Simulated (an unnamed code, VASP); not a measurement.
# In2S: VASP beside the unnamed code, part 2 of 2

Wanted: the spread between two codes on one cell, functional and k mesh. The cell is generated by rule, not measured, and may not be a known phase. The cell is taken from a series of runs on this material, whose earlier steps may have relaxed, scaled, displaced or heated it; both programs get it as it stands.

VASP 6.6.1 and the unnamed code.

So far. Step 5 (unnamed code: single point, PBEsol, pair 2): The run ends at a pressure of -0.04 GPa, with forces up to 0.25 eV/Å.

## (6) VASP: single point, PBEsol, pair 2

Level of this step: PBEsol; plane waves and PAW (S, In_d); invented cell (VASP).

The same cell, functional, mesh and smearing now go to VASP, with its own data sets.

Contents of INCAR:

```
SYSTEM = In2S
PREC = Accurate
ENCUT = 500
EDIFF = 1E-06
NELM = 120
ISMEAR = 1
SIGMA = 0.15
LREAL = .FALSE.
ALGO = Normal
GGA = PS
NBANDS = 39
LORBIT = 11
LWAVE = .FALSE.
LCHARG = .FALSE.
ISIF = 2
LASPH = .TRUE.
GGA_COMPAT = .FALSE.
KPAR = 2
```

Contents of POSCAR:

```
In2S
1.0
    0.0000000000     -3.4890740757     -3.4890740757
    0.0000000000      3.4890740757     -3.4890740757
    6.9781481514      0.0000000000      0.0000000000
S In
2 4
Direct
    0.5200626294      0.5200626294      0.5000000000
    0.9799373706      0.9799373706      0.0000000000
    0.0025763064      0.4974236936      0.7500000000
    0.4974236936      0.0025763064      0.2500000000
    0.0025763064      0.4974236936      0.2500000000
    0.4974236936      0.0025763064      0.7500000000
```

Contents of KPOINTS:

```
Automatic mesh
0
Gamma
6 6 6
0 0 0
```

PAW data sets: S and In_d (PBE family, release 64).

Run with:

```console
$ mpirun -np 2 vasp_std
```

Numbers of over 12 decimals in the logs are rounded to 6 here.

The program printed:

```text
[banner, memory and clock lines left out]
running    2 mpi-ranks, on    1 nodes
[...]
[... a notice as in an earlier step ...]

 LDA part: xc-table for (Slater+PW92), standard interpolation
 POSCAR, INCAR and KPOINTS ok, starting setup
[...]
entering main loop
       N       E                     dE             d eps       ncg     rms          rms(c)
DAV:   1     0.624787884761E+03    0.62479E+03   -0.29011E+04  4056   0.193E+03
DAV:   2     0.619870764594E+02   -0.56280E+03   -0.54870E+03  4063   0.490E+02
DAV:   3    -0.164837328756E+02   -0.78471E+02   -0.74483E+02  5096   0.191E+02
DAV:   4    -0.214446820467E+02   -0.49609E+01   -0.48447E+01  4821   0.473E+01
[...]
DAV:  12    -0.207684243286E+02   -0.18849E-04   -0.11087E-04  6265   0.562E-02    0.228E-02
DAV:  13    -0.207684236009E+02    0.72765E-06   -0.16580E-05  5360   0.366E-02    0.694E-03
DAV:  14    -0.207684242373E+02   -0.63644E-06   -0.20960E-06  3719   0.717E-03
   1 F= -.20768424E+02 E0= -.20769409E+02  d E =0.295463E-02
```

OUTCAR, selected parts (step 6):

```text
  Total       -0.2197792     -0.0260047      0.1028969      0.0000000      0.0000000      0.0000000
  in kB       -2.0725572     -0.2452291      0.9703362      0.0000000      0.0000000      0.0000000
  external PRESSURE =      -0.4491500 kB  Pullay stress =       0.0000000 kB

 POSITION                                       TOTAL-FORCE (eV/Angst)
 -----------------------------------------------------------------------------------
      3.48907      0.00000     -3.62907         0.000000     -0.000000     -0.248886
      0.00000      0.00000     -6.83815         0.000000     -0.000000      0.248886
      5.23361      1.72656     -1.74454        -0.000000     -0.130178      0.000000
      1.74454     -1.72656     -1.74454         0.000000      0.130178      0.000000
      1.74454      1.72656     -1.74454         0.000000     -0.130178      0.000000
      5.23361     -1.72656     -1.74454         0.000000      0.130178      0.000000
 -----------------------------------------------------------------------------------
    total drift:                               -0.000000     -0.000000      0.000000

  FREE ENERGIE OF THE ION-ELECTRON SYSTEM (eV)
  ---------------------------------------------------
  free  energy   TOTEN  =       -20.7684242373 eV

  energy  without entropy=      -20.7713788697  energy(sigma->0) =      -20.76940911

[... 2 parts as in an earlier step ...]

[... 1 further part left out ...]
[key lines of the parts left out:]
E-fermi :   5.3601
```

The run ends at a pressure of -0.04 GPa, with forces up to 0.25 eV/Å.

## (7) Side by side

Both answers:

| quantity | unnamed code | VASP | difference |
| --- | --- | --- | --- |
| pressure (GPa) | -0.04 | -0.04 | +0.01 |

Forces (eV/Å; atoms numbered as in POSCAR):

| atom | unnamed code x, y, z | VASP x, y, z |
| --- | --- | --- |
| S1 | 0.000, 0.000, -0.253 | 0.000, 0.000, -0.249 |
| S2 | 0.000, 0.000, 0.253 | 0.000, 0.000, 0.249 |
| In3 | 0.000, -0.127, 0.000 | 0.000, -0.130, 0.000 |
| In4 | 0.000, 0.127, 0.000 | 0.000, 0.130, 0.000 |
| In5 | 0.000, -0.127, 0.000 | 0.000, -0.130, 0.000 |
| In6 | 0.000, 0.127, 0.000 | 0.000, 0.130, 0.000 |

The forces differ by 2.0 meV/Å r.m.s., which is 1.9 % of the r.m.s. force of 0.103 eV/Å (both taken over all components).

## (8) the unnamed code: single point, PBEsol, pair 3

With cell and atoms fixed, the geometry can't cause a difference; cores, projectors, grids and the points listed under the comparison can.

The cell is taken from a series of runs on this material, whose earlier steps may have relaxed, scaled, displaced or heated it; both programs get it as it stands.

Contents of input.yaml:

```yaml
crystal:
  lattice:
    - [0.0, -3.4890740757, -3.4890740757]
    - [0.0, 3.4890740757, -3.4890740757]
    - [6.9781481514, 0.0, 0.0]
  atoms:
    - { symbol: S, position: [0.531526989, 0.531526989, 0.5] }
    - { symbol: S, position: [-0.031526989, -0.031526989, 0.0] }
    - { symbol: In, position: [0.0040484815, 0.4959515185, 0.75] }
    - { symbol: In, position: [0.4959515185, 0.0040484815, 0.25] }
    - { symbol: In, position: [1.0040484815, 0.4959515185, 0.25] }
    - { symbol: In, position: [0.4959515185, 0.0040484815, 0.75] }
kpoints:
  mp_grid: { grid: [6, 6, 6] }
hamiltonian:
  xc: pbesol
scf:
  occupations: { method: methfessel_paxton, width: 0.15 }
output:
  forces: true
  stress: true
  eigenvalues: true
```

Run with:

```console
$ dft run input.yaml --threads 4 --pin off --max-ram 7168MiB --backend cpu --events-out ev --progress --plain --runs-dir out
```

The program printed:

```text
[...]
Crystal: 6 atoms, lattice volume = 169.899 Å³
Basis set: ecut = 420 eV, 3299 PW (Γ), exchange–correlation on 72×72×96 points (8 copies of the dense FFT grid, shifted against one another)
Bands: 39, of which v1, the nominal top of the filled ones, is band 32 counted from 1 (31 counted from 0)
Symmetry: 8 space group operations
[...]
k-points: 52 of 216
[...]
k-point 0: bands = [... 28 lower, 4.4693, 4.8875, 6.1720, 6.4532, 7.2356, 7.7591, 7.8625, 8.6931, ... 3 higher]
  k-point 1: bands = [... 28 lower, 4.6184, 4.8078, 5.9435, 6.0856, 7.4875, 8.0155, 8.4643, 8.6701, ... 3 higher]
  k-point 2: bands = [... 28 lower, 4.6946, 5.0410, 5.2731, 5.8771, 8.0874, 8.4120, 8.7439, 9.3923, ... 3 higher]
  k-point 51: bands = [... 28 lower, 6.3256, 6.3256, 6.5411, 6.5411, 7.6982, 7.6982, 8.4228, 8.4228, ... 3 higher]
[key lines of the parts left out:]
SCF converged after 8 iterations
Free energy (F): -23871.562024 eV
Fermi energy:    7.295486 eV
P = ⅓ Tr σ = -0.1388 GPa (-1.388 kbar)
```

The job ended after 3.6 s (4 threads of Intel Xeon 6975P-C (Granite Rapids), shared host).

The run ends at a pressure of -0.14 GPa, with forces up to 0.35 eV/Å.

## (9) VASP: single point, PBEsol, pair 3

The same cell, functional, mesh and smearing now go to VASP, with its own data sets.

INCAR is that of step 6.

Contents of POSCAR:

```
In2S
1.0
    0.0000000000     -3.4890740757     -3.4890740757
    0.0000000000      3.4890740757     -3.4890740757
    6.9781481514      0.0000000000      0.0000000000
S In
2 4
Direct
    0.5315269890      0.5315269890      0.5000000000
    0.9684730110      0.9684730110      0.0000000000
    0.0040484815      0.4959515185      0.7500000000
    0.4959515185      0.0040484815      0.2500000000
    0.0040484815      0.4959515185      0.2500000000
    0.4959515185      0.0040484815      0.7500000000
```

KPOINTS is that of step 6.

Run with:

```console
$ mpirun -np 2 vasp_std
```

The program printed:

```text
[... set-up lines as in an earlier step ...]
 entering main loop
       N       E                     dE             d eps       ncg     rms          rms(c)
DAV:   1     0.624521587571E+03    0.62452E+03   -0.28993E+04  4056   0.193E+03
DAV:   2     0.617417058923E+02   -0.56278E+03   -0.54904E+03  4056   0.490E+02
DAV:   3    -0.166604054444E+02   -0.78402E+02   -0.74394E+02  5112   0.192E+02
DAV:   4    -0.215036730949E+02   -0.48433E+01   -0.47418E+01  4855   0.472E+01
[...]
DAV:  12    -0.208229539120E+02   -0.75635E-05   -0.60516E-05  6326   0.472E-02    0.183E-02
DAV:  13    -0.208229570252E+02   -0.31132E-05   -0.81363E-06  4519   0.234E-02    0.514E-03
DAV:  14    -0.208229573673E+02   -0.34217E-06   -0.73459E-07  3011   0.565E-03
   1 F= -.20822957E+02 E0= -.20824795E+02  d E =0.551265E-02
```

From OUTCAR (step 9):

```text
  Total       -0.3262622     -0.1547505      0.0224882      0.0000000      0.0000000      0.0000000
  in kB       -3.0767118     -1.4593255      0.2120679      0.0000000      0.0000000      0.0000000
  external PRESSURE =      -1.4413231 kB  Pullay stress =       0.0000000 kB

 POSITION                                       TOTAL-FORCE (eV/Angst)
 -----------------------------------------------------------------------------------
      3.48907      0.00000     -3.70907         0.000000      0.000000     -0.340944
      0.00000      0.00000     -6.75815         0.000000      0.000000      0.340944
      5.23361      1.71629     -1.74454        -0.000000     -0.195885     -0.000000
      1.74454     -1.71629     -1.74454         0.000000      0.195885     -0.000000
      1.74454      1.71629     -1.74454         0.000000     -0.195885     -0.000000
      5.23361     -1.71629     -1.74454         0.000000      0.195885     -0.000000
 -----------------------------------------------------------------------------------
    total drift:                               -0.000000      0.000000     -0.000000

  FREE ENERGIE OF THE ION-ELECTRON SYSTEM (eV)
  ---------------------------------------------------
  free  energy   TOTEN  =       -20.8229573673 eV

  energy  without entropy=      -20.8284700160  energy(sigma->0) =      -20.82479492

[... 2 parts as in an earlier step ...]

[... 1 further part left out ...]
[key lines of the parts left out:]
E-fermi :   5.3179
```

The run ends at a pressure of -0.14 GPa, with forces up to 0.34 eV/Å.

## (10) Comparison

The two programs side by side:

| quantity | unnamed code | VASP | difference |
| --- | --- | --- | --- |
| pressure (GPa) | -0.14 | -0.14 | +0.01 |

Forces (eV/Å; atoms numbered as in POSCAR):

| atom | unnamed code x, y, z | VASP x, y, z |
| --- | --- | --- |
| S1 | 0.000, 0.000, -0.346 | 0.000, 0.000, -0.341 |
| S2 | 0.000, 0.000, 0.346 | 0.000, 0.000, 0.341 |
| In3 | 0.000, -0.191, 0.000 | 0.000, -0.196, 0.000 |
| In4 | 0.000, 0.191, 0.000 | 0.000, 0.196, 0.000 |
| In5 | 0.000, -0.191, 0.000 | 0.000, -0.196, 0.000 |
| In6 | 0.000, 0.191, 0.000 | 0.000, 0.196, 0.000 |

The forces differ by 2.7 meV/Å r.m.s., which is 1.8 % of the r.m.s. force of 0.146 eV/Å (both taken over all components).

## (11) What came out

```yaml
r_m_s_force_difference_single_point_pbesol_pair_1: 1.2 meV/Å
r_m_s_force_difference_single_point_pbesol_pair_2: 2.0 meV/Å
r_m_s_force_difference_single_point_pbesol_pair_3: 2.7 meV/Å
```

The r.m.s. force difference is 2.7 meV/Å (single point, PBEsol, pair 3), within the 12 meV/Å picked in this series as the mark of a large difference. 5 further pairs of this series are not shown here. Such differences can come from data sets, numerical settings and the points named under the comparisons, not from the functional's error against experiment.

[Lines on the potential files, build, host, timing and source positions are cut from VASP's logs without a mark.]

[Logs are printed without paths, hosts, clocks, repeated set-up lines and the standing remarks that a program may print on its own settings, such as how far it seeks lower states.]

[Hosts, paths, dates, database ids (printed as entryN), source tags and the programs' standing remarks are cut or masked in the printed files.]

[VASP runs that did not converge can be left out without a line of their own.]
